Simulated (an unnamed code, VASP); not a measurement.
## Ru (Ru(10-10)): VASP beside the unnamed code

Aim: how closely do two programs agree when they are given the same cell, functional and k mesh?

Program: the unnamed code. Level of theory: plane waves, with VASP 6.6.1 beside it; single point at PBEsol. Results are calculated unless marked as measured.

## (1) The starting structure

The cell holds 12 atoms: 12 Ru. Its edges and angles: a = 2.687 Å, b = 4.231 Å, c = 27.410 Å, α = 90.0°, β = 90.0°, γ = 90.0°. It derives from Ru. As first built, before any earlier steps moved the atoms: 12 layers of hcp Ru, cut at this functional's lattice. Vacuum lies along c.

## (2) VASP: single point, PBEsol

A single point gives forces, pressure and levels at one fixed geometry, so differences don't come from the geometry; what else differs is listed under the comparison.

Lines of VASP's logs that name or quote its potential files are left out.

The input, INCAR:

```
SYSTEM = Ru
PREC = Normal
ENCUT = 320
EDIFF = 1E-06
NELM = 120
ISMEAR = 1
SIGMA = 0.15
LREAL = .FALSE.
ALGO = Fast
GGA = PS
NBANDS = 60
LASPH = .TRUE.
LORBIT = 11
LWAVE = .FALSE.
LCHARG = .TRUE.
KPAR = 4
IDIPOL = 3
LDIPOL = .TRUE.
DIPOL = 0.5 0.5 0.5
LVHAR = .TRUE.
LVACPOTAV = .TRUE.
NEDOS = 1500
```

The input, POSCAR:

```
Ru
1.0
    2.6867522658      0.0000000000      0.0000000000
    0.0000000000      4.2307981876      0.0000000000
    0.0000000000      0.0000000000     27.4095771512
Ru
12
Direct
    0.0000000000      0.0000000000      0.2775725565
    0.5000000000      0.0000000000      0.3580062724
    0.5000000000      0.5000000000      0.3023681707
    0.0000000000      0.0000000000      0.4436096307
    0.0000000000      0.5000000000      0.3866001492
    0.5000000000      0.0000000000      0.5280636997
    0.5000000000      0.5000000000      0.4719363003
    0.0000000000      0.0000000000      0.6133998508
    0.0000000000      0.5000000000      0.5563903693
    0.5000000000      0.0000000000      0.6976318293
    0.5000000000      0.5000000000      0.6419937276
    0.0000000000      0.5000000000      0.7224274435
```

The input, KPOINTS:

```
Automatic mesh
0
Gamma
11 7 1
0 0 0
```

PAW data sets: Ru (PBE family, release 64).

Launch:

```console
mpirun -np 4 vasp_std
```

Numbers of over 12 decimals in the logs are rounded to 6 here.

What it wrote:

```text
[banner, memory and clock lines left out]
running    4 mpi-ranks, on    1 nodes
 distrk:  each k-point on    1 cores,    4 groups
 distr:  one band on    1 cores,    1 groups

 POSCAR found type information on POSCAR Ru
 POSCAR found :  1 types and      12 ions
|                                                                             |
|               ----> ADVICE to this user running VASP <----                  |
|                                                                             |
|     You enforced a specific xc type in the INCAR file but a different       |
|     [... a line on the potential file left out ...]
|     I HOPE YOU KNOW WHAT YOU ARE DOING!                                     |
|                                                                             |

 LDA part: xc-table for (Slater+PW92), standard interpolation
 POSCAR, INCAR and KPOINTS ok, starting setup
 FFT: planning ... GRIDC
 FFT: planning ... GRID_SOFT
 FFT: planning ... GRID
 WAVECAR not read
 entering main loop
       N       E                     dE             d eps       ncg     rms          rms(c)
DAV:   1     0.464277201346E+03    0.46428E+03   -0.33849E+04  2904   0.970E+02
DAV:   2    -0.873409505538E+02   -0.55162E+03   -0.51219E+03  3204   0.257E+02
DAV:   3    -0.125397248726E+03   -0.38056E+02   -0.36069E+02  4248   0.589E+01
DAV:   4    -0.127103163322E+03   -0.17059E+01   -0.16536E+01  3872   0.122E+01
DAV:   5    -0.127177631111E+03   -0.74468E-01   -0.73845E-01  4424   0.245E+00    0.464E+01
RMM:   6    -0.133804836891E+03   -0.66272E+01   -0.55260E+01  3640   0.235E+01    0.293E+01
RMM:   7    -0.215547916709E+03   -0.81743E+02   -0.18984E+02  4993   0.409E+01    0.520E+01
RMM:   8    -0.147372764169E+03    0.68175E+02   -0.47049E+01  3781   0.174E+01    0.336E+01
RMM:   9    -0.125883086341E+03    0.21490E+02   -0.26969E+01  3546   0.150E+01    0.226E+01
RMM:  10    -0.119505755084E+03    0.63773E+01   -0.31333E+01  3727   0.132E+01    0.114E+01
RMM:  11    -0.117817077536E+03    0.16887E+01   -0.44452E+00  3304   0.705E+00    0.745E+00
RMM:  12    -0.117880722005E+03   -0.63644E-01   -0.17292E+00  3705   0.309E+00    0.622E+00
RMM:  13    -0.117871546896E+03    0.91751E-02   -0.39815E-01  4355   0.131E+00    0.569E+00
RMM:  14    -0.117889216700E+03   -0.17670E-01   -0.62340E-02  4278   0.464E-01    0.581E+00
[...]
RMM:  29    -0.117528001325E+03   -0.29467E-04   -0.13762E-05  3374   0.114E-02    0.137E-02
RMM:  30    -0.117528030808E+03   -0.29483E-04   -0.51714E-06  2434   0.631E-03    0.753E-03
RMM:  31    -0.117528054710E+03   -0.23903E-04   -0.48790E-06  2447   0.607E-03    0.479E-03
RMM:  32    -0.117528071176E+03   -0.16465E-04   -0.10986E-06  1841   0.398E-03    0.325E-03
RMM:  33    -0.117528081908E+03   -0.10732E-04   -0.60886E-07  1784   0.247E-03    0.184E-03
RMM:  34    -0.117528085791E+03   -0.38839E-05   -0.27789E-07  1474   0.146E-03    0.231E-03
RMM:  35    -0.117528087503E+03   -0.17114E-05   -0.13949E-07  1034   0.109E-03    0.129E-03
RMM:  36    -0.117528087786E+03   -0.28274E-06   -0.74420E-08   919   0.101E-03
|                                                                             |
|           W    W    AA    RRRRR   N    N  II  N    N   GGGG   !!!           |
|           W    W   A  A   R    R  NN   N  II  NN   N  G    G  !!!           |
|           W    W  A    A  R    R  N N  N  II  N N  N  G       !!!           |
|           W WW W  AAAAAA  RRRRR   N  N N  II  N  N N  G  GGG   !            |
|           WW  WW  A    A  R   R   N   NN  II  N   NN  G    G                |
|           W    W  A    A  R    R  N    N  II  N    N   GGGG   !!!           |
|                                                                             |
|     Did not find any points to average over, which means that no vacuum     |
|     field-free region was found. Please increase the size of  your cell     |
|     in the dimension of the dipole correction to obtain accurate            |
|     workfunction values.                                                    |
|                                                                             |

   1 F= -.11752809E+03 E0= -.11752331E+03  d E =-.143248E-01
```

Parts of OUTCAR (step 2):

```text
ion  position               nearest neighbor table
   1  0.000  0.000  0.278-   2 2.58   2 2.58   3 2.60   3 2.60   3 2.60   3 2.60
   2  0.500  0.000  0.358-   1 2.58   1 2.58   3 2.61   3 2.61   5 2.63   5 2.63   5 2.63   5 2.63
                             4 2.70   4 2.70
   3  0.500  0.500  0.302-   1 2.60   1 2.60   1 2.60   1 2.60   2 2.61   2 2.61   5 2.67   5 2.67

  LATTYP: Found a simple orthorhombic cell.
 ALAT       =     2.6867522658
 B/A-ratio  =     1.5746886088
 C/A-ratio  =    10.2017508276

 Subroutine GETGRP returns: Found  8 space group operations
 (whereof  4 operations were pure point group operations)

The static configuration has the point symmetry C_2v.
 The point group associated with its full space group is D_2h.

 Found     24 irreducible k-points:

   k-points           NKPTS =     24   k-points in BZ     NKDIM =     24   number of bands    NBANDS=     60

   dimension x,y,z NGX =    12 NGY =   20 NGZ =  120
   dimension x,y,z NGXF=    24 NGYF=   40 NGZF=  240

   ENCUT  =  320.0 eV  23.52 Ry    4.85 a.u.   3.92  6.17 39.98*2*pi/ulx,y,z

   NELECT =      96.0000    total number of electrons

 k-points in reciprocal lattice and weights: Automatic mesh
   0.00000000  0.00000000  0.00000000       0.013
   0.09090909  0.00000000  0.00000000       0.026
   0.18181818  0.00000000  0.00000000       0.026
   0.27272727  0.00000000  0.00000000       0.026
   0.36363636  0.00000000  0.00000000       0.026
   0.45454545  0.00000000  0.00000000       0.026
   0.00000000  0.14285714  0.00000000       0.026
   0.09090909  0.14285714  0.00000000       0.052
   0.18181818  0.14285714  0.00000000       0.052
[...]
0.36363636  0.42857143  0.00000000       0.052
   0.45454545  0.42857143  0.00000000       0.052

 dipolmoment           0.000000      0.000000     -0.000000 electrons x Angstroem

 average (electrostatic) potential at core
       1 -63.9176       2 -64.3845       3 -64.1361       4 -64.1994       5 -64.2764
       6 -64.2330       7 -64.2330       8 -64.2764       9 -64.1994      10 -64.1361
      11 -64.3845      12 -63.9176

 E-fermi :   4.2218

 k-point     1 :       0.0000    0.0000    0.0000
  band No.  band energies     occupation
    ...
     48       3.1879      2.00000
     49       3.2695      2.00000
     50       3.3983      2.00000
     51       3.5979      2.00000
     52       4.1367      1.80942
     53       4.4513     -0.05255
     54       4.4850     -0.03244
     55       4.4916     -0.02893
     56       5.1186     -0.00000
     57       5.2254     -0.00000
    ...

 k-point     2 :       0.0909    0.0000    0.0000
  band No.  band energies     occupation
    ...
     49       3.2487      2.00000
     50       3.3296      2.00000
     51       4.0346      2.07076
     52       4.0576      2.06472
     53       4.2488      0.69985
     54       4.3481     -0.00030
     55       4.6565     -0.00033
     56       4.9362     -0.00000
     57       5.0530     -0.00000
     58       5.2797     -0.00000
    ...

 k-point     3 :       0.1818    0.0000    0.0000
  band No.  band energies     occupation
    ...
     49       3.5126      2.00000
     50       3.7553      2.00010
     51       4.1584      1.64916
     52       4.1868      1.38314
     53       4.2131      1.09786
     54       4.2903      0.30904
     55       4.8290     -0.00000
     56       4.9433     -0.00000
     57       4.9659     -0.00000
     58       5.5060     -0.00000
    ...

  Total       -5.8674867     -2.9060310     -0.4466137      0.0000000      0.0000000      0.0000000
  in kB      -30.1724395    -14.9437144     -2.2966262      0.0000000      0.0000000      0.0000000
  external PRESSURE =     -15.8042600 kB  Pullay stress =       0.0000000 kB

  energy-cutoff  :      320.00
  volume of cell :      311.57
      direct lattice vectors                 reciprocal lattice vectors
     2.686752266  0.000000000  0.000000000     0.372196578  0.000000000  0.000000000
     0.000000000  4.230798188  0.000000000     0.000000000  0.236362019  0.000000000
     0.000000000  0.000000000 27.409577151     0.000000000  0.000000000  0.036483598

 POSITION                                       TOTAL-FORCE (eV/Angst)
 -----------------------------------------------------------------------------------
      0.00000      0.00000      7.60815         0.000000      0.000000     -0.002670
      1.34338      0.00000      9.81280         0.000000      0.000000     -0.002272
      1.34338      2.11540      8.28778         0.000000      0.000000      0.001585
      0.00000      0.00000     12.15915         0.000000      0.000000      0.016789
      0.00000      2.11540     10.59655         0.000000      0.000000     -0.007213
      1.34338      0.00000     14.47400         0.000000      0.000000      0.013410
      1.34338      2.11540     12.93557         0.000000      0.000000     -0.013410
      0.00000      0.00000     16.81303         0.000000      0.000000      0.007213
      0.00000      2.11540     15.25042         0.000000      0.000000     -0.016789
      1.34338      0.00000     19.12179         0.000000      0.000000     -0.001585
      1.34338      2.11540     17.59678         0.000000      0.000000      0.002272
      0.00000      2.11540     19.80143         0.000000      0.000000      0.002670
 -----------------------------------------------------------------------------------
    total drift:                                0.000000      0.000000     -0.000000

  FREE ENERGIE OF THE ION-ELECTRON SYSTEM (eV)
  ---------------------------------------------------
  free  energy   TOTEN  =      -117.5280877856 eV

  energy  without entropy=     -117.5137630329  energy(sigma->0) =     -117.52331287

 vacuum level on the upper side and lower side of the slab         9.137         9.137

 total charge
# of ion       s       p       d       tot
------------------------------------------
    1        0.625   0.596   6.614   7.835
    2        0.664   0.865   6.656   8.186
    3        0.655   0.735   6.607   7.997
    4        0.651   0.851   6.643   8.145
    5        0.643   0.848   6.644   8.135
    6        0.653   0.858   6.640   8.151
    7        0.653   0.858   6.640   8.151
    8        0.643   0.848   6.644   8.135
    9        0.651   0.851   6.643   8.145
   10        0.655   0.735   6.607   7.997
   11        0.664   0.865   6.656   8.186
   12        0.625   0.596   6.614   7.835
--------------------------------------------------
tot          7.785   9.506  79.606  96.897

[... 3 further parts left out ...]
```

(Continued in part 2 of 2.)

[Lines on the potential files, build, host, timing and source positions are cut from VASP's logs without a mark.]

[Logs are printed without paths, hosts, clocks, repeated set-up lines and the standing remarks that a program may print on its own settings, such as how far it seeks lower states.]

[Hosts, paths, dates, database ids (printed as entryN), source tags and the programs' standing remarks are cut or masked in the printed files.]
